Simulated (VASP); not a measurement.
Here is the system:

```yaml
crystal:
  lattice:
    - [0.00000, 3.10192, 3.10192]
    - [3.10192, 0.00000, 3.10192]
    - [3.10192, 3.10192, 0.00000]
  atoms:
    - { symbol: Sr, position: [0.00000, 0.00000, 0.00000] }
    - { symbol: Se, position: [0.50000, 0.50000, 0.50000] }
```

The numbers are results of PBEsol GGA, VASP's PBE PAW potentials (set 64) (plane waves; VASP 6.6.1), not measurements. Numerical set-up: 530 eV cut-off, 7×7×7 Γ-centred mesh, Gaussian smearing of 0.050 eV, potentials Sr_sv Se.

**Question.** Give the elastic stiffness tensor with the ions relaxed (GPa, in the frame of the cell).

**Answer.** 
|  | xx | yy | zz | yz | xz | xy |
|---|---|---|---|---|---|---|
| xx | 107 | 14.8 | 14.8 | 0.0 | 0.0 | 0.0 |
| yy | 14.8 | 107 | 14.8 | 0.0 | 0.0 | 0.0 |
| zz | 14.8 | 14.8 | 107 | 0.0 | 0.0 | 0.0 |
| yz | 0.0 | 0.0 | 0.0 | 21.4 | 0.0 | 0.0 |
| xz | 0.0 | 0.0 | 0.0 | 0.0 | 21.4 | 0.0 |
| xy | 0.0 | 0.0 | 0.0 | 0.0 | 0.0 | 21.4 |

**Question.** Predict the Hill bulk modulus, Hill shear modulus, Young's modulus, Poisson's ratio.

**Answer.** 
| Quantity | Result |
|---|---|
| Hill bulk modulus | 45.6 GPa |
| Hill shear modulus | 29.4 GPa |
| Young's modulus | 72.5 GPa |
| Poisson's ratio | 0.235 |

The compound is SrSe in the rock salt structure. It was relaxed first.
